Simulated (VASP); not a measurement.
Calculation: PBE GGA, VASP's PBE PAW potentials (set 64) (plane waves; VASP).

VASP input:

File POSCAR:
```
Cs
1
   -3.1349775809     3.1349775809     3.1349775809
    3.1349775809    -3.1349775809     3.1349775809
    3.1349775809     3.1349775809    -3.1349775809
Cs
1
Direct
  0.0000000000   0.0000000000   0.0000000000
```

**INCAR**
```
SYSTEM = Cs
PREC = Accurate
ENCUT = 520
EDIFF = 1E-7
NELM = 100
ALGO = Normal
LREAL = .FALSE.
LASPH = .TRUE.
ISMEAR = 1
SIGMA = 0.1
GGA = PE
LMAXMIX = 4
LWAVE = .FALSE.
LCHARG = .FALSE.
ISIF = 2
```

**KPOINTS**
```
kpoints
0
gamma
 9 9 9
0 0 0
```

POTCAR, in this order: Cs_sv (PBE.64 set). Program: vasp_std.

Output of the run:

OSZICAR:
```
       N       E                     dE             d eps       ncg     rms          rms(c)
DAV:   1     0.533574204213E+02    0.53357E+02   -0.28697E+03   560   0.766E+02
DAV:   2     0.419951603100E+01   -0.49158E+02   -0.48431E+02   752   0.118E+02
DAV:   3    -0.783792034407E+00   -0.49833E+01   -0.49831E+01   592   0.460E+01
DAV:   4    -0.848330148914E+00   -0.64538E-01   -0.64537E-01  1040   0.635E+00
DAV:   5    -0.848377999112E+00   -0.47850E-04   -0.47850E-04   768   0.110E-01    0.131E-01
DAV:   6    -0.849247064032E+00   -0.86906E-03   -0.13417E-03  1000   0.213E-01    0.924E-02
DAV:   7    -0.850488020635E+00   -0.12410E-02   -0.39524E-03   712   0.381E-01    0.347E-02
DAV:   8    -0.850569082208E+00   -0.81062E-04   -0.13075E-04   824   0.880E-02    0.437E-03
DAV:   9    -0.850570973205E+00   -0.18910E-05   -0.36812E-06   968   0.114E-02    0.281E-03
DAV:  10    -0.850570560755E+00    0.41245E-06   -0.88747E-07   776   0.541E-03    0.464E-04
DAV:  11    -0.850570644869E+00   -0.84114E-07   -0.26579E-08   704   0.115E-03
   1 F= -.85057064E+00 E0= -.85025583E+00  d E =-.944443E-03
```

### OUTCAR
```
------------------------ aborting loop because EDIFF is reached ----------------------------------------
  FORCE on cell =-STRESS in cart. coord.  units (eV):
  Direction    XX          YY          ZZ          XY          YZ          ZX
  --------------------------------------------------------------------------------------
  Total       -0.0789439     -0.0789439     -0.0789439      0.0000000     -0.0000000      0.0000000
  in kB       -1.0262797     -1.0262797     -1.0262797      0.0000000     -0.0000000      0.0000000
  external PRESSURE =      -1.0262797 kB  Pullay stress =       0.0000000 kB
  volume of cell :      123.24
      direct lattice vectors                 reciprocal lattice vectors
    -3.134977581  3.134977581  3.134977581     0.000000000  0.159490774  0.159490774
     3.134977581 -3.134977581  3.134977581     0.159490774  0.000000000  0.159490774
     3.134977581  3.134977581 -3.134977581     0.159490774  0.159490774  0.000000000
 POSITION                                       TOTAL-FORCE (eV/Angst)
 -----------------------------------------------------------------------------------
      0.00000      0.00000      0.00000         0.000000     -0.000000     -0.000000
 -----------------------------------------------------------------------------------
    total drift:                               -0.000000     -0.000000     -0.000000
  FREE ENERGIE OF THE ION-ELECTRON SYSTEM (eV)
  ---------------------------------------------------
  free  energy   TOTEN  =        -0.8505706449 eV

  energy  without entropy=       -0.8496262020  energy(sigma->0) =       -0.85025583
```
(Selected blocks of OUTCAR.)

OUTCAR:
```
 val. band max:        0.2709695522   @ k =  -0.3333   0.4444   0.1111

 cond. band min:       0.3513693065   @ k =  -0.4444   0.4444   0.1111


 Fermi energy:         0.2897534907

 k-point     1 :       0.0000    0.0000    0.0000
  band No.  band energies     occupation
      1     -23.6134      2.00000
      2     -10.3654      2.00000
      3     -10.3654      2.00000
      4     -10.3654      2.00000
      5      -1.3214      2.00000
      6       2.7366      0.00000
      7       2.7366      0.00000
      8       2.7366      0.00000

 k-point     2 :       0.1111    0.0000    0.0000
  band No.  band energies     occupation
      1     -23.6128      2.00000
      2     -10.3784      2.00000
      3     -10.3697      2.00000
      4     -10.3654      2.00000
      5      -1.1945      2.00000
      6       2.6017      0.00000
      7       2.6029      0.00000
      8       2.8627      0.00000

 k-point     3 :       0.2222    0.0000    0.0000
  band No.  band energies     occupation
      1     -23.6114      2.00000
      2     -10.4107      2.00000
      3     -10.3805      2.00000
      4     -10.3654      2.00000
      5      -0.8335      2.00000
      6       2.1359     -0.00000
      7       2.3284      0.00000
      8       3.2341      0.00000

 k-point     4 :       0.3333    0.0000    0.0000
  band No.  band energies     occupation
      1     -23.6098      2.00000
      2     -10.4468      2.00000
      3     -10.3927      2.00000
      4     -10.3654      2.00000
      5      -0.3044      2.00000
      6       1.6156     -0.00000
      7       2.0865     -0.00000
      8       3.4665      0.00000

 k-point     5 :       0.4444    0.0000    0.0000
  band No.  band energies     occupation
      1     -23.6088      2.00000
      2     -10.4699      2.00000
      3     -10.4006      2.00000
      4     -10.3654      2.00000
      5       0.2320      1.81975
      6       1.1861     -0.00000
      7       1.9527     -0.00000
...
```

Unless said otherwise, spin-orbit coupling is left out, though it shifts the bands of the heavy elements here.

The compound is Cs in the bcc structure. This cell is one point of a volume scan, at 1.06 of the reference volume.
